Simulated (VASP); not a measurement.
Level of theory: PBE GGA, VASP's PBE PAW potentials (set 64) (plane waves; VASP).

VASP ran on this input.

**INCAR**
```
# general
SYSTEM  = Mn3As
PREC    = Accurate
ENCUT   = 300
LREAL   = .FALSE.
LASPH   = .TRUE.

# electronic loop
EDIFF   = 1E-6
NELM    = 100
ALGO    = Normal
LMAXMIX = 4

# smearing
ISMEAR  = 0
SIGMA   = 0.2

# functional
GGA     = PE

# spin
ISPIN   = 2
MAGMOM  = 0.0 4.0 4.0 4.0

# ions
ISIF    = 2

# output
LWAVE   = .FALSE.
LCHARG  = .FALSE.
LORBIT  = 11
```

### KPOINTS
```
Automatic mesh
0
Gamma
5 5 5
0 0 0
```

### POSCAR
```
Mn3As
1
    0.0000000000     2.9748660000     2.9748660000
    2.9748660000     0.0000000000     2.9748660000
    2.9748660000     2.9748660000     0.0000000000
As Mn
1 3
Direct
  0.0000000000   0.0000000000   0.0000000000
  0.5000000000   0.5000000000   0.5000000000
  0.2500000000   0.2500000000   0.2500000000
  0.7500000000   0.7500000000   0.7500000000
```

POTCAR, in this order: As Mn_pv (PBE.64 set). Program: vasp_std.

Output of the run:

### OSZICAR
```
...
DAV:  12    -0.311257158715E+02    0.38222E-01   -0.19043E-02  1488   0.184E+00    0.203E+00
DAV:  13    -0.310576490037E+02    0.68067E-01   -0.17995E-01  1504   0.529E+00    0.114E+00
DAV:  14    -0.310868366589E+02   -0.29188E-01   -0.29605E-02  1312   0.171E+00    0.701E-01
DAV:  15    -0.310844474872E+02    0.23892E-02   -0.72849E-03  1416   0.800E-01    0.452E-01
DAV:  16    -0.310801749869E+02    0.42725E-02   -0.79615E-03  1456   0.877E-01    0.482E-01
DAV:  17    -0.310741560653E+02    0.60189E-02   -0.66668E-03  1544   0.770E-01    0.718E-01
DAV:  18    -0.310796651889E+02   -0.55091E-02   -0.43009E-03  1440   0.773E-01    0.529E-01
DAV:  19    -0.310855518105E+02   -0.58866E-02   -0.14592E-02  1512   0.126E+00    0.343E-01
DAV:  20    -0.310887980481E+02   -0.32462E-02   -0.73418E-03  1560   0.802E-01    0.387E-01
DAV:  21    -0.310887706562E+02    0.27392E-04   -0.62898E-04  1336   0.223E-01    0.369E-01
DAV:  22    -0.310891278358E+02   -0.35718E-03   -0.69546E-05  1520   0.972E-02    0.380E-01
DAV:  23    -0.310892918936E+02   -0.16406E-03   -0.24468E-05  1416   0.471E-02    0.386E-01
DAV:  24    -0.310892251020E+02    0.66792E-04   -0.40669E-06  1160   0.245E-02    0.384E-01
DAV:  25    -0.310882882672E+02    0.93683E-03   -0.54335E-04  1368   0.279E-01    0.378E-01
DAV:  26    -0.310838337277E+02    0.44545E-02   -0.98110E-03  1408   0.115E+00    0.529E-01
DAV:  27    -0.310784291260E+02    0.54046E-02   -0.97933E-03  1472   0.104E+00    0.780E-01
DAV:  28    -0.310859102157E+02   -0.74811E-02   -0.17297E-02  1408   0.153E+00    0.451E-01
DAV:  29    -0.310899573977E+02   -0.40472E-02   -0.10539E-02  1464   0.104E+00    0.459E-01
DAV:  30    -0.310939007801E+02   -0.39434E-02   -0.53048E-03  1536   0.715E-01    0.601E-01
DAV:  31    -0.310919661261E+02    0.19347E-02   -0.13099E-03  1312   0.436E-01    0.509E-01
DAV:  32    -0.310877921920E+02    0.41739E-02   -0.59371E-03  1496   0.874E-01    0.401E-01
DAV:  33    -0.310870109474E+02    0.78124E-03   -0.12237E-03  1496   0.286E-01    0.360E-01
DAV:  34    -0.310854659948E+02    0.15450E-02   -0.12640E-03  1520   0.381E-01    0.361E-01
DAV:  35    -0.310836988259E+02    0.17672E-02   -0.16816E-03  1520   0.408E-01    0.393E-01
DAV:  36    -0.310836246209E+02    0.74205E-04   -0.21008E-04  1312   0.103E-01    0.405E-01
DAV:  37    -0.310836066527E+02    0.17968E-04   -0.35621E-06  1256   0.139E-02    0.407E-01
DAV:  38    -0.310822359431E+02    0.13707E-02   -0.62720E-04  1496   0.281E-01    0.460E-01
DAV:  39    -0.310834350167E+02   -0.11991E-02   -0.43623E-04  1440   0.252E-01    0.415E-01
DAV:  40    -0.310846393545E+02   -0.12043E-02   -0.72153E-04  1480   0.284E-01    0.377E-01
DAV:  41    -0.310845998008E+02    0.39554E-04   -0.46003E-05  1280   0.501E-02    0.371E-01
DAV:  42    -0.310843492187E+02    0.25058E-03   -0.22980E-05  1328   0.524E-02    0.373E-01
DAV:  43    -0.310855847861E+02   -0.12356E-02   -0.67141E-04  1544   0.290E-01    0.356E-01
DAV:  44    -0.310881384030E+02   -0.25536E-02   -0.38056E-03  1544   0.658E-01    0.376E-01
DAV:  45    -0.310913205097E+02   -0.31821E-02   -0.48999E-03  1512   0.702E-01    0.487E-01
DAV:  46    -0.310932381199E+02   -0.19176E-02   -0.14348E-03  1464   0.331E-01    0.561E-01
DAV:  47    -0.310948615149E+02   -0.16234E-02   -0.59433E-04  1472   0.242E-01    0.629E-01
DAV:  48    -0.310947326224E+02    0.12889E-03   -0.91881E-05  1280   0.870E-02    0.622E-01
DAV:  49    -0.310949173781E+02   -0.18476E-03   -0.76006E-06  1264   0.313E-02    0.632E-01
DAV:  50    -0.310945755267E+02    0.34185E-03   -0.16223E-05  1312   0.489E-02    0.618E-01
DAV:  51    -0.310937809820E+02    0.79454E-03   -0.11832E-04  1432   0.116E-01    0.578E-01
DAV:  52    -0.310909832264E+02    0.27978E-02   -0.17875E-03  1576   0.471E-01    0.463E-01
DAV:  53    -0.310888822533E+02    0.21010E-02   -0.20179E-03  1536   0.461E-01    0.384E-01
DAV:  54    -0.310892293507E+02   -0.34710E-03   -0.18259E-04  1280   0.117E-01    0.385E-01
DAV:  55    -0.310893062274E+02   -0.76877E-04   -0.16925E-06   784   0.120E-02    0.387E-01
DAV:  56    -0.310893988306E+02   -0.92603E-04   -0.47621E-06  1112   0.254E-02    0.387E-01
DAV:  57    -0.310892999512E+02    0.98879E-04   -0.63161E-06  1160   0.325E-02    0.387E-01
DAV:  58    -0.310893075154E+02   -0.75642E-05   -0.14054E-07   640   0.324E-03    0.387E-01
DAV:  59    -0.310890402459E+02    0.26727E-03   -0.28309E-05  1408   0.599E-02    0.379E-01
DAV:  60    -0.310884940669E+02    0.54618E-03   -0.13582E-04  1480   0.127E-01    0.363E-01
DAV:  61    -0.310881015153E+02    0.39255E-03   -0.98241E-05  1504   0.979E-02    0.353E-01
DAV:  62    -0.310881422343E+02   -0.40719E-04   -0.86141E-06  1200   0.243E-02    0.354E-01
DAV:  63    -0.310879620775E+02    0.18016E-03   -0.18843E-05  1328   0.506E-02    0.353E-01
DAV:  64    -0.310880272885E+02   -0.65211E-04   -0.15061E-06   664   0.140E-02    0.356E-01
DAV:  65    -0.310885384619E+02   -0.51117E-03   -0.11989E-04  1440   0.120E-01    0.367E-01
DAV:  66    -0.310885268392E+02    0.11623E-04   -0.73778E-06  1120   0.187E-02    0.366E-01
DAV:  67    -0.310877601485E+02    0.76669E-03   -0.25712E-04  1512   0.179E-01    0.349E-01
DAV:  68    -0.310866708291E+02    0.10893E-02   -0.64397E-04  1560   0.269E-01    0.337E-01
DAV:  69    -0.310865902098E+02    0.80619E-04   -0.72650E-05  1296   0.583E-02    0.335E-01
DAV:  70    -0.310866476022E+02   -0.57392E-04   -0.25436E-06  1104   0.166E-02    0.337E-01
DAV:  71    -0.310868298312E+02   -0.18223E-03   -0.17455E-05  1368   0.474E-02    0.337E-01
DAV:  72    -0.310867735107E+02    0.56321E-04   -0.18137E-06   784   0.170E-02    0.337E-01
DAV:  73    -0.310867577584E+02    0.15752E-04   -0.23479E-07   640   0.433E-03    0.337E-01
DAV:  74    -0.310871251651E+02   -0.36741E-03   -0.65976E-05  1392   0.918E-02    0.340E-01
DAV:  75    -0.310866778180E+02    0.44735E-03   -0.88669E-05  1432   0.113E-01    0.337E-01
DAV:  76    -0.310824382521E+02    0.42396E-02   -0.68727E-03  1584   0.937E-01    0.406E-01
DAV:  77    -0.310801405287E+02    0.22977E-02   -0.25655E-03  1488   0.460E-01    0.498E-01
DAV:  78    -0.310788670109E+02    0.12735E-02   -0.57416E-04  1464   0.198E-01    0.561E-01
DAV:  79    -0.310790787896E+02   -0.21178E-03   -0.55799E-05  1280   0.704E-02    0.560E-01
DAV:  80    -0.310801483558E+02   -0.10696E-02   -0.21806E-04  1504   0.160E-01    0.514E-01
DAV:  81    -0.310838212239E+02   -0.36729E-02   -0.41350E-03  1568   0.681E-01    0.382E-01
DAV:  82    -0.310861062587E+02   -0.22850E-02   -0.31107E-03  1520   0.530E-01    0.348E-01
DAV:  83    -0.310873826934E+02   -0.12764E-02   -0.11329E-03  1472   0.307E-01    0.347E-01
DAV:  84    -0.310886365698E+02   -0.12539E-02   -0.80106E-04  1544   0.283E-01    0.369E-01
DAV:  85    -0.310894067807E+02   -0.77021E-03   -0.39224E-04  1488   0.167E-01    0.389E-01
DAV:  86    -0.310918881907E+02   -0.24814E-02   -0.23516E-03  1528   0.523E-01    0.476E-01
DAV:  87    -0.310932444944E+02   -0.13563E-02   -0.76944E-04  1472   0.254E-01    0.533E-01
DAV:  88    -0.310931415668E+02    0.10293E-03   -0.62181E-05  1288   0.676E-02    0.528E-01
DAV:  89    -0.310924659262E+02    0.67564E-03   -0.10616E-04  1448   0.122E-01    0.505E-01
DAV:  90    -0.310895067957E+02    0.29591E-02   -0.26100E-03  1488   0.587E-01    0.407E-01
DAV:  91    -0.310872246361E+02    0.22822E-02   -0.30001E-03  1496   0.577E-01    0.353E-01
DAV:  92    -0.310873844607E+02   -0.15982E-03   -0.26087E-04  1288   0.118E-01    0.359E-01
DAV:  93    -0.310876436369E+02   -0.25918E-03   -0.24453E-05  1320   0.573E-02    0.366E-01
DAV:  94    -0.310879076026E+02   -0.26397E-03   -0.36479E-05  1416   0.623E-02    0.372E-01
DAV:  95    -0.310878263217E+02    0.81281E-04   -0.47984E-06  1120   0.256E-02    0.369E-01
DAV:  96    -0.310882966347E+02   -0.47031E-03   -0.10153E-04  1408   0.113E-01    0.380E-01
DAV:  97    -0.310879440200E+02    0.35261E-03   -0.49918E-05  1384   0.857E-02    0.372E-01
DAV:  98    -0.310880598782E+02   -0.11586E-03   -0.48171E-06  1048   0.274E-02    0.373E-01
DAV:  99    -0.310876112681E+02    0.44861E-03   -0.91036E-05  1432   0.109E-01    0.366E-01
DAV: 100    -0.310863182752E+02    0.12930E-02   -0.82218E-04  1560   0.317E-01
   1 F= -.31086318E+02 E0= -.31018092E+02  d E =-.136453E+00  mag=     6.4019
```

### OUTCAR
```
------------------------ aborting loop EDIFF was not reached (unconverged)  ----------------------------
  FORCE on cell =-STRESS in cart. coord.  units (eV):
  Direction    XX          YY          ZZ          XY          YZ          ZX
  --------------------------------------------------------------------------------------
  Total       -3.5209494     -3.5209494     -3.5209494      0.0000000      0.0000000      0.0000000
  in kB     -107.1366707   -107.1366707   -107.1366707      0.0000000      0.0000000      0.0000000
  external PRESSURE =    -107.1366707 kB  Pullay stress =       0.0000000 kB
  volume of cell :       52.65
      direct lattice vectors                 reciprocal lattice vectors
     0.000000000  2.974866000  2.974866000    -0.168074797  0.168074797  0.168074797
     2.974866000  0.000000000  2.974866000     0.168074797 -0.168074797  0.168074797
     2.974866000  2.974866000  0.000000000     0.168074797  0.168074797 -0.168074797
 POSITION                                       TOTAL-FORCE (eV/Angst)
 -----------------------------------------------------------------------------------
      0.00000      0.00000      0.00000        -0.000000     -0.000000     -0.000000
      2.97487      2.97487      2.97487        -0.000000     -0.000000     -0.000000
      1.48743      1.48743      1.48743        -0.000000      0.000000      0.000000
      4.46230      4.46230      4.46230         0.000000     -0.000000      0.000000
 -----------------------------------------------------------------------------------
    total drift:                               -0.000000      0.000000      0.000000
  FREE ENERGIE OF THE ION-ELECTRON SYSTEM (eV)
  ---------------------------------------------------
  free  energy   TOTEN  =       -31.0863182752 eV

  energy  without entropy=      -30.9498652564  energy(sigma->0) =      -31.01809177

 total charge

# of ion       s       p       d       tot
------------------------------------------
    1        1.173   1.463   0.110   2.746
    2        0.327   6.245   5.172  11.745
    3        0.290   6.271   5.172  11.733
    4        0.290   6.271   5.172  11.733
--------------------------------------------------
tot          2.080  20.251  15.626  37.957

 magnetization (x)

# of ion       s       p       d       tot
------------------------------------------
    1        0.017  -0.056  -0.001  -0.039
    2       -0.013   0.008   1.757   1.752
    3        0.016   0.002   2.299   2.317
    4        0.016   0.002   2.299   2.317
--------------------------------------------------
tot          0.036  -0.044   6.355   6.347
```
(Selected blocks of OUTCAR.)

File stdout:
```
...
DAV:  81    -0.310838212239E+02   -0.36729E-02   -0.41350E-03  1568   0.681E-01    0.382E-01
DAV:  82    -0.310861062587E+02   -0.22850E-02   -0.31107E-03  1520   0.530E-01    0.348E-01
DAV:  83    -0.310873826934E+02   -0.12764E-02   -0.11329E-03  1472   0.307E-01    0.347E-01
DAV:  84    -0.310886365698E+02   -0.12539E-02   -0.80106E-04  1544   0.283E-01    0.369E-01
DAV:  85    -0.310894067807E+02   -0.77021E-03   -0.39224E-04  1488   0.167E-01    0.389E-01
DAV:  86    -0.310918881907E+02   -0.24814E-02   -0.23516E-03  1528   0.523E-01    0.476E-01
DAV:  87    -0.310932444944E+02   -0.13563E-02   -0.76944E-04  1472   0.254E-01    0.533E-01
DAV:  88    -0.310931415668E+02    0.10293E-03   -0.62181E-05  1288   0.676E-02    0.528E-01
DAV:  89    -0.310924659262E+02    0.67564E-03   -0.10616E-04  1448   0.122E-01    0.505E-01
DAV:  90    -0.310895067957E+02    0.29591E-02   -0.26100E-03  1488   0.587E-01    0.407E-01
DAV:  91    -0.310872246361E+02    0.22822E-02   -0.30001E-03  1496   0.577E-01    0.353E-01
DAV:  92    -0.310873844607E+02   -0.15982E-03   -0.26087E-04  1288   0.118E-01    0.359E-01
DAV:  93    -0.310876436369E+02   -0.25918E-03   -0.24453E-05  1320   0.573E-02    0.366E-01
DAV:  94    -0.310879076026E+02   -0.26397E-03   -0.36479E-05  1416   0.623E-02    0.372E-01
DAV:  95    -0.310878263217E+02    0.81281E-04   -0.47984E-06  1120   0.256E-02    0.369E-01
DAV:  96    -0.310882966347E+02   -0.47031E-03   -0.10153E-04  1408   0.113E-01    0.380E-01
DAV:  97    -0.310879440200E+02    0.35261E-03   -0.49918E-05  1384   0.857E-02    0.372E-01
DAV:  98    -0.310880598782E+02   -0.11586E-03   -0.48171E-06  1048   0.274E-02    0.373E-01
DAV:  99    -0.310876112681E+02    0.44861E-03   -0.91036E-05  1432   0.109E-01    0.366E-01
DAV: 100    -0.310863182752E+02    0.12930E-02   -0.82218E-04  1560   0.317E-01

 -----------------------------------------------------------------------------
|                                                                             |
|           W    W    AA    RRRRR   N    N  II  N    N   GGGG   !!!           |
|           W    W   A  A   R    R  NN   N  II  NN   N  G    G  !!!           |
|           W    W  A    A  R    R  N N  N  II  N N  N  G       !!!           |
|           W WW W  AAAAAA  RRRRR   N  N N  II  N  N N  G  GGG   !            |
|           WW  WW  A    A  R   R   N   NN  II  N   NN  G    G                |
|           W    W  A    A  R    R  N    N  II  N    N   GGGG   !!!           |
|                                                                             |
|     The electronic self-consistency was not achieved in the given           |
|     number of steps (NELM). The forces and other quantities evaluated       |
|     might not be reliable so examine the results carefully. If you find     |
|     spurious results, we suggest increasing NELM, if you were close to      |
|     convergence or switching to a different ALGO or adjusting the           |
|     density mixing parameters otherwise.                                    |
|                                                                             |
 -----------------------------------------------------------------------------

   1 F= -.31086318E+02 E0= -.31018092E+02  d E =-.136453E+00  mag=     6.4019
```

Convergence was not reached.

At this cut-off the stress carries a Pulay error, which pulls relaxed volumes low. The moments were started parallel, and other spin orders were not tried in this run.

The structure was generated: Mn3As was put into an ordered model structure, which need not be its known phase. The cell was not relaxed at this level, and its volume differs by -5.9 % from the start's. The k-mesh is coarse (spacing up to 0.37 per Å, 2π included), so the numbers may not be converged in it.
